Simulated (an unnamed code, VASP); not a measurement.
## HfTe2: VASP beside the unnamed code

Aim: how closely do two programs agree when they are given the same cell, functional and k mesh? The cell is taken from a series of runs on this material, whose earlier steps may have relaxed, scaled, displaced or heated it; both programs get it as it stands.

Calculated with the unnamed code; plane waves, with VASP 6.6.1 beside it; PBEsol.

## (1) Starting point

The cell holds 3 atoms: 1 Hf and 2 Te. Cell: a = 3.958 Å, b = 3.958 Å, c = 30.424 Å, α = 90.0°, β = 90.0°, γ = 120.0°. Vacuum lies along c.

## (2) the unnamed code: zone-centre phonons, PBEsol

The unnamed code runs on its PAW soft_1 files.

Second derivatives magnify differences that forces hide, and they need a tight electronic threshold.

The input, input.yaml:

```yaml
crystal:
  lattice:
    - [3.957890061, 0.0, 0.0]
    - [-1.9789450305, 3.4276333382, 0.0]
    - [0.0, 0.0, 30.424]
  atoms:
    - { symbol: Hf, position: [0.0, 0.0, 0.328687878] }
    - { symbol: Te, position: [0.3333333333, 0.6666666667, 0.3860103556] }
    - { symbol: Te, position: [0.6666666667, 0.3333333333, 0.2713654004] }
  periodic: [true, true, false]
kpoints:
  mp_grid: { grid: [12, 12, 1] }
hamiltonian:
  xc: pbesol
  pseudopotentials: { kind: paw, paw: { folder: soft_1 }, xc_functional: pbe }
scf:
  occupations: { method: methfessel_paxton, width: 0.2 }
output:
  eigenvalues: true
phonons:
  method: dfpt
```

The run is started by

```bash
$ dft run input.yaml --threads 4 --pin off --max-ram 16384MiB --backend cpu --events-out ev --progress --plain --runs-dir out
```

Numbers of over 12 decimals in the logs are rounded to 6 here.

What it wrote:

```text
Warning: crystal.symmetry: narrowed to the stabiliser of the run's FFT grids — unitary ops 12 → 6. A phonons.method: dfpt run fills in the rows of the dynamical matrix that it does not solve by its symmetry operations, which is exact only for operations that map its FFT grids onto themselves: filled in by any other, the frequencies could depend on the order in which like atoms are typed, or, by more than the grids' own error, on where the crystal sits among the grids' points. Excluded: 6 operations. The run can therefore solve more perturbations, solve them on more k-points, or both, and cost more. [rest of the remark cut]
Engine: dft, aarch64-unknown-linux-gnu
Pseudopotentials: kind: paw
Pseudopotential: Hf, paw, valence charge 26, recommended cutoff 420 eV (normal), soft_1/Hf.paw
Pseudopotential: Te, paw, valence charge 16, recommended cutoff 420 eV (normal), soft_1/Te.paw
Functional definition: PBEsol
  exchange = pbesol_x
  correlation = pbesol_c
Crystal: 3 atoms, lattice volume = 412.738 Å³
Basis set: ecut = 420 eV, 8153 PW (Γ), exchange–correlation on 54×54×432 points (8 copies of the dense FFT grid, shifted against one another)
Bands: 35, of which v1, the nominal top of the filled ones, is band 29 counted from 1 (28 counted from 0)
Symmetry: 12 space group operations
k-points: 43 of 144 (irreducible under 2 space group operations, time reversal used)
Non-local potential: Hf, projectors of the file, l = 0: 3, l = 1: 2, l = 2: 2, l = 3: 3
Non-local potential: Te, projectors of the file, l = 0: 2, l = 1: 2, l = 2: 2, l = 3: 1
PAW form: soft (Blöchl's): semilocal exchange-correlation on the pseudo side does not see the compensation charge
PAW frozen core: Hf, regenerated for the run's functional, and the local potential with it (the file was generated under x = pbe(κ = 0.804, μ = 0.219515), c = pbe(β = 0.066725))
PAW frozen core: Te, regenerated for the run's functional, and the local potential with it (the file was generated under x = pbe(κ = 0.804, μ = 0.219515), c = pbe(β = 0.066725))
PAW one-centre angular grid: Hf, 590 points (default); XC on 64 Gauss nodes
PAW one-centre angular grid: Te, 590 points (default); XC on 64 Gauss nodes
Initial density: superposition of atomic densities (neutral atoms: chi_scale 0, normalization atom)
Initial wavefunctions: pseudopotential atomic-orbital guess
Functional: x = pbesol(κ = 0.804, μ = 0.123457), c = pbesol(β = 0.046)
iter 1 solved again at ethr=1.89e-3 eV; its pass at ethr=3.10e-3 eV (dr2=1.10e0 eV) is discarded
SCF iter   1: F=—  HF=-29404.604015 eV  |F-HF|=—  |Δ(HF+E_count)|=         —  Δρ=1.36e-2  dr2=1.10e0  ethr=1.89e-3  ⟨swp⟩=1.5  Hψ=10947  notcnv=0
preconditioner: auto → LDOS  [insulator: Δε(μ)=0.303 eV  Ē_g=11.128 eV  σ=0.200 eV  W_gap=0.78  n_scr=60 (ndim 8)  ℏωp=10.0 eV  f_vac=0.752  D(μ)=0.49/eV (n_scr^D=4)  ε∞_Penn≈1.8  β→1.0]
SCF iter   2: F=—  HF=-29404.587517 eV  |F-HF|=—  |Δ(HF+E_count)|=   1.65e-2  S|Δr|=    0.00e0  Δρ=9.90e-3  dr2=7.44e-1  ethr=1.89e-3  ⟨swp⟩=4.2  Hψ=4217  notcnv=0  defer=19
SCF iter   3: F=—  HF=-29404.324542 eV  |F-HF|=—  |Δ(HF+E_count)|=   2.63e-1  S|Δr|=    0.00e0  Δρ=2.75e-3  dr2=4.11e-2  ethr=1.28e-3  ⟨swp⟩=3.3  Hψ=3643  notcnv=0  defer=27
SCF iter   4: F=—  HF=-29404.301803 eV  |F-HF|=—  |Δ(HF+E_count)|=   2.27e-2  S|Δr|=    0.00e0  Δρ=8.28e-4  dr2=3.33e-3  ethr=7.08e-5  ⟨swp⟩=3.0  Hψ=3510  notcnv=0  defer=26
SCF iter   5: F=—  HF=-29404.300775 eV  |F-HF|=—  |Δ(HF+E_count)|=   1.03e-3  S|Δr|=    0.00e0  Δρ=2.26e-4  dr2=5.03e-4  ethr=5.74e-6  ⟨swp⟩=3.0  Hψ=3338  notcnv=0  defer=26
SCF iter   6: F=—  HF=-29404.300759 eV  |F-HF|=—  |Δ(HF+E_count)|=   1.58e-5  S|Δr|=    0.00e0  Δρ=7.14e-5  dr2=1.14e-5  ethr=8.67e-7  ⟨swp⟩=3.0  Hψ=2218  notcnv=0  defer=26
SCF iter   7: F=—  HF=-29404.300777 eV  |F-HF|=—  |Δ(HF+E_count)|=   1.78e-5  S|Δr|=    0.00e0  Δρ=2.58e-5  dr2=1.10e-6  ethr=1.97e-8  ⟨swp⟩=3.1  Hψ=3322  notcnv=0  defer=26
SCF iter   8: F=—  HF=-29404.300863 eV  |F-HF|=—  |Δ(HF+E_count)|=   8.54e-5  S|Δr|=    0.00e0  Δρ=4.03e-6  dr2=4.95e-8  ethr=1.89e-9  ⟨swp⟩=3.0  Hψ=2897  notcnv=0  defer=24
SCF iter   9: F=—  HF=-29404.300863 eV  |F-HF|=—  |Δ(HF+E_count)|=   1.41e-7  S|Δr|=    0.00e0  Δρ=1.73e-6  dr2=8.00e-9  ethr=8.53e-11  ⟨swp⟩=2.8  Hψ=3051  notcnv=0  defer=24
SCF iter  10: F=—  HF=-29404.300863 eV  |F-HF|=—  |Δ(HF+E_count)|=   1.11e-8  S|Δr|=    0.00e0  Δρ=3.95e-7  dr2=4.42e-10  ethr=1.38e-11  ⟨swp⟩=2.7  Hψ=2882  notcnv=0  defer=24
SCF iter  11: F=-29404.300863 eV  HF=-29404.300863 eV  |F-HF|=4.95e-10  |Δ(HF+E_count)|=   2.91e-9  S|Δr|=    0.00e0  Δρ=2.95e-8  dr2=2.45e-12  ethr=1.00e-12  ⟨swp⟩=19.9  Hψ=14085  notcnv=0
SCF 1 converged in 11 iterations: F = -29404.300863 eV  dr2 = 2.45e-12
  greatest PAW one-centre occupation: 0.998 electrons in one spin orbital (limit 2), on the Hf atom at site 0 (counted from 0), in its partial waves of l = 3
DFPT response loops at Γ: preconditioner auto → none (partly filled bands, converged f_vac=0.759); β = 0.50; Broyden in place of MSR1
SCF converged after 11 iterations
Stability not checked: this state was not tested for a lower state beside it, because cold or Methfessel-Paxton smearing, or corrected tetrahedra, fill the levels in a way that the test cannot read (fill_not_monotonic; see scf.lower_state_search)
Free energy (F): -29404.300863 eV
Harris-Foulkes:  -29404.300863 eV  (|F-HF|=4.95e-10)
Internal energy: -29404.297001 eV  (E = F + TS)
E sigma→0 (E₀):  -29404.299897 eV
Entropy (-TS):   -0.003861 eV (-1.287 meV/atom)
Fermi energy:    -4.813331 eV
--- Per-component energies (eV) ---
  E_band       = -1573.337523
  E_kinetic    = 750.859132
  E_local      = -145446.281643  (includes V_loc(G=0)·N_el)
  E_nonlocal   = 204.878203
  E_hartree    = 72115.670608
  E_xc         = -505.757809
  E_vxc        = -456.043089  (∫ρ·V_xc dr)
  E_paw        = -16765.792110  (= ΣΔE_a)
  E_vpaw       = -858.091597  (= ΣTr[D̂ρ^β])
  E_aug_tail   = 0.000269  (compensation charges beyond the density's cutoff)
  E_ewald      = 60240.125671
  E_core_change = 2.000679  (= ΣΔE_core)
  E_smearing   = -0.003861  (= −TS)
  E_closure    = 0.000000  (closes the sum)
  Σ components = -29404.300863   (vs F -29404.300863, Δ=0.00e0)
--- Band table (eV; the first three rows and the last of 43) ---
  k-point 0: bands = [... 25 lower, -6.9388, -6.1858, -4.4572, -4.4572, -3.9284, -3.9284, -3.7959, -0.9182, ... 2 higher]
  k-point 1: bands = [... 25 lower, -6.9149, -5.9650, -5.2698, -4.8530, -3.9387, -3.5322, -3.4059, -1.1093 (-1.1093°), ... 2 higher]
  k-point 2: bands = [... 25 lower, -6.8648, -6.4519, -5.7647, -5.3454, -4.1448, -3.0587, -3.0166, -1.5575 (-1.5575°), ... 2 higher]
  k-point 42: bands = [... 25 lower, -7.7106, -7.3413, -7.2346, -6.5536, -3.4240, -3.0888, -2.4077, -1.5777, ... 2 higher]
  ° read free of the cell's end (the report's vacuum.weakly_bound_levels)
--- Phonons (Γ-DFPT): 6 representative perturbations + reference, on 43 of 144 k-points (Σ response iterations 25) ---
  ASR residual: 9.054e-5 → 0.000e0 eV/Å²; symmetrization residual: 1.182e-4 eV/Å²
  The last average, over the group as it would stand without the narrowing to the FFT grids, took up to 3.545e-5 eV/Å² of the zone centre's force constants
  ASR residual per site (eV/Å²): 9.05e-5 1.67e-5 4.76e-5
  Γ frequencies (cm⁻¹): 0.00 0.00 0.00 95.32 95.32 101.63 101.63 137.64 176.88
  non-analytic LO–TO correction: not included (Born effective charges unavailable; polar crystals: no LO–TO splitting at Γ)
```

Wall time 2.4 min (4 threads of Arm Neoverse V1, shared host); peak memory 2.2 GiB.

Reading the cycles: dr2 is the Hartree energy of the density residual (eV), the measure of convergence; HF is the Harris–Foulkes estimate of the energy, which meets the free energy F at convergence.

(Part 1 of 2 ends here.)

[Lines on the potential files, build, host, timing and source positions are cut from VASP's logs without a mark.]

[Logs are printed without paths, hosts, clocks, repeated set-up lines and the standing remarks that a program may print on its own settings, such as how far it seeks lower states.]

[Hosts, paths, dates, database ids (printed as entryN), source tags and the programs' standing remarks are cut or masked in the printed files.]

[VASP runs that did not converge can be left out without a line of their own.]
